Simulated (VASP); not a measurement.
These are PBE GGA, VASP's PBE PAW potentials (set 64) (plane waves; VASP) values and carry that method's errors.

Input for VASP

File POSCAR:
```
Mg3Sb2
1.0
  2.2984485968  -3.9810299109   0.0000000000
  2.2984485968   3.9810299109   0.0000000000
  0.0000000000   0.0000000000   7.2717990372
Mg Sb
3 2
Cartesian
  2.2984485968   3.9810299109   0.0000000000
  2.2984485968   1.3270126243   4.5996603634
  2.2984485968  -1.3270126243   2.6721386738
  2.2984485968   1.3270126243   1.6390295073
  2.2984485968  -1.3270126243   5.6327695299
```

**INCAR**
```
! general
SYSTEM   =  Mg3Sb2
PREC     =  Accurate
ENCUT    =  520   ! plane-wave cut-off (eV)
LREAL    =  .FALSE.   ! projection in real space or not
LASPH    =  .TRUE.   ! aspherical one-centre terms

! electronic loop
EDIFF    =  1E-6   ! SCF stop (eV)
NELM     =  100   ! most electronic steps
ALGO     =  Normal
LMAXMIX  =  4   ! l cut-off of mixed one-centre charges

! smearing
ISMEAR   =  0   ! Gaussian
SIGMA    =  0.05   ! width (eV)

! functional
GGA      =  PE   ! PBE

! ions
IBRION   =  2   ! conjugate gradients
NSW      =  60
ISIF     =  3   ! ions, shape and volume
EDIFFG   =  -0.02   ! ionic stop

! output
LWAVE    =  .FALSE.
LCHARG   =  .FALSE.
```

KPOINTS:
```
kpoints
0
Gamma
5 5 3
```

POTCAR, in this order: Mg Sb (PBE.64 set). Program: vasp_std.

Output of the run:

### OUTCAR
```
 ion  position               nearest neighbor table
   1  0.000  0.000  0.000-   4 3.12   5 3.12   5 3.12   4 3.12   5 3.12   4 3.12
   2  0.333  0.667  0.633-   5 2.85   5 2.85   5 2.85   4 2.96   3 3.28   3 3.28   3 3.28
   3  0.667  0.333  0.367-   4 2.85   4 2.85   4 2.85   5 2.96   2 3.28   2 3.28   2 3.28
   4  0.333  0.667  0.225-   3 2.85   3 2.85   3 2.85   2 2.96   1 3.12   1 3.12   1 3.12
   5  0.667  0.333  0.775-   2 2.85   2 2.85   2 2.85   3 2.96   1 3.12   1 3.12   1 3.12
  LATTYP: Found a hexagonal cell.
 ALAT       =     4.5968973345
 C/A-ratio  =     1.5818928525
 Subroutine PRICEL returns:
 Original cell was already a primitive cell.
 Subroutine GETGRP returns: Found 12 space group operations
The static configuration has the point symmetry D_3d.
The dynamic configuration has the point symmetry D_3d.
 Subroutine INISYM returns: Found 12 space group operations
 Subroutine IBZKPT returns following result:
 Found     12 irreducible k-points:

 Following reciprocal coordinates:
            Coordinates               Weight
  0.000000  0.000000  0.000000      1.000000
  0.200000  0.000000  0.000000      6.000000
  0.400000  0.000000  0.000000      6.000000
  0.200000  0.200000  0.000000      6.000000
  0.400000  0.200000  0.000000      6.000000
  0.000000  0.000000  0.333333      2.000000
  0.200000  0.000000  0.333333      6.000000
  0.000000  0.200000  0.333333      6.000000
  0.400000  0.000000  0.333333      6.000000
  0.000000  0.400000  0.333333      6.000000
  0.200000  0.200000  0.333333     12.000000
  0.400000  0.200000  0.333333     12.000000
   k-points           NKPTS =     12   k-points in BZ     NKDIM =     12   number of bands    NBANDS=     12
   number of dos      NEDOS =    301   number of ions     NIONS =      5
   total plane-waves  NPLWV =  69984
   dimension x,y,z NGX =    36 NGY =   36 NGZ =   54
   dimension x,y,z NGXF=    72 NGYF=   72 NGZF=  108
   ions per type =               3   2
   PREC   = accura    normal or accurate (medium, high low for compatibility)
   ISTART =      0    job   : 0-new  1-cont  2-samecut
   ICHARG =      2    charge: 1-file 2-atom 10-const
   ISPIN  =      1    spin polarized calculation?
   LNONCOLLINEAR =      F non collinear calculations
   LSORBIT =      F    spin-orbit coupling
   INIWAV =      1    electr: 0-lowe 1-rand  2-diag
   ENCUT  =  520.0 eV  38.22 Ry    6.18 a.u.   8.55  8.55 13.52*2*pi/ulx,y,z
   NELM   =    100;   NELMIN=  2; NELMDL= -5     # of ELM steps
   EDIFF  = 0.1E-05   stopping-criterion for ELM
   LREAL  =      F    real-space projection
   NLSPLINE    = F    spline interpolate recip. space projectors
   LMAXMIX     =    4 max onsite mixed and CHGCAR
   VOSKOWN=      0    Vosko Wilk Nusair interpolation
   EDIFFG = -.2E-01   stopping-criterion for IOM
   NSW    =     60    number of steps for IOM
   NBLOCK =      1;   KBLOCK =     60    inner block; outer block
   IBRION =      2    ionic relax: 0-MD 1-quasi-New 2-CG
   NFREE  =      1    steps in history (QN), initial steepest desc. (CG)
   ISIF   =      3    stress and relaxation
   ISYM   =      2    0-nonsym 1-usesym 2-fastsym
   TEIN   =    0.0    initial temperature
   TEBEG  =    0.0;   TEEND  =   0.0 temperature during run
   SMASS  =  -3.00    Nose mass-parameter (am)
   PSTRESS=    0.0 pullay stress
   NELECT =      16.0000    total number of electrons
   EFERMI =   0.00;   METHOD = LEGACY
   ISMEAR =     0;   SIGMA  =   0.05  broadening in eV -4-tet -1-fermi 0-gaus
   IALGO  =     38    algorithm
   LDIAG  =      T    sub-space diagonalisation (order eigenvalues)
   IMIX   =      4    mixing-type and parameters
     AMIX     =   0.40;   BMIX     =  1.00
     AMIX_MAG =   1.60;   BMIX_MAG =  1.00
     AMIN     =   0.10
   GGA     = PE    functional components
   VOSKOWN =     0    Vosko Wilk Nusair interpolation
   LHFCALC =     F    Hartree Fock is set to
...
```

**OSZICAR**
```
       N       E                     dE             d eps       ncg     rms          rms(c)
DAV:   1     0.500857473119E+02    0.50086E+02   -0.53822E+03   288   0.102E+03
DAV:   2    -0.993199545245E+01   -0.60018E+02   -0.55286E+02   340   0.139E+02
DAV:   3    -0.150833030296E+02   -0.51513E+01   -0.48045E+01   408   0.389E+01
DAV:   4    -0.152015985058E+02   -0.11830E+00   -0.11817E+00   332   0.580E+00
DAV:   5    -0.152031015880E+02   -0.15031E-02   -0.15029E-02   372   0.902E-01    0.437E+00
DAV:   6    -0.146976071512E+02    0.50549E+00   -0.71339E-01   316   0.388E+00    0.269E+00
DAV:   7    -0.145927077628E+02    0.10490E+00   -0.48876E-01   348   0.334E+00    0.104E+00
DAV:   8    -0.145918721391E+02    0.83562E-03   -0.25767E-02   304   0.972E-01    0.630E-02
DAV:   9    -0.145918206798E+02    0.51459E-04   -0.10100E-03   340   0.220E-01    0.318E-02
DAV:  10    -0.145918692568E+02   -0.48577E-04   -0.10744E-04   328   0.675E-02    0.224E-02
DAV:  11    -0.145918877890E+02   -0.18532E-04   -0.23683E-05   316   0.331E-02    0.106E-02
DAV:  12    -0.145918889420E+02   -0.11530E-05   -0.32033E-06   352   0.113E-02    0.237E-03
DAV:  13    -0.145918894776E+02   -0.53560E-06   -0.94256E-07   220   0.550E-03
   1 F= -.14591889E+02 E0= -.14591382E+02  d E =-.145919E+02
```

### OUTCAR
```
------------------------ aborting loop because EDIFF is reached ----------------------------------------
  FORCE on cell =-STRESS in cart. coord.  units (eV):
  Direction    XX          YY          ZZ          XY          YZ          ZX
  --------------------------------------------------------------------------------------
  Total        0.0773201      0.0773201     -0.0985915      0.0000000      0.0000000      0.0000000
  in kB        0.9308950      0.9308951     -1.1869930      0.0000000      0.0000000      0.0000000
  external PRESSURE =       0.2249324 kB  Pullay stress =       0.0000000 kB
  volume of cell :      133.08
      direct lattice vectors                 reciprocal lattice vectors
     2.298448597 -3.981029911  0.000000000     0.217538039 -0.125595640  0.000000000
     2.298448597  3.981029911  0.000000000     0.217538039  0.125595640  0.000000000
     0.000000000  0.000000000  7.271799037     0.000000000  0.000000000  0.137517552
 POSITION                                       TOTAL-FORCE (eV/Angst)
 -----------------------------------------------------------------------------------
      0.00000      0.00000      0.00000        -0.000000      0.000000      0.000000
      2.29845      1.32701      4.59966        -0.000000      0.000000     -0.004415
      2.29845     -1.32701      2.67214        -0.000000      0.000000      0.004415
      2.29845      1.32701      1.63903         0.000000     -0.000000      0.009586
      2.29845     -1.32701      5.63277         0.000000     -0.000000     -0.009586
 -----------------------------------------------------------------------------------
    total drift:                                0.000000      0.000000      0.000000
  FREE ENERGIE OF THE ION-ELECTRON SYSTEM (eV)
  ---------------------------------------------------
  free  energy   TOTEN  =       -14.5918894776 eV

  energy  without entropy=      -14.5908754553  energy(sigma->0) =      -14.59138247

 reached required accuracy - stopping structural energy minimisation
```
(Selected blocks of OUTCAR.)

The compound is Mg3Sb2 in the a-la2o3 structure. It was relaxed first. The start is the result of an earlier pass.
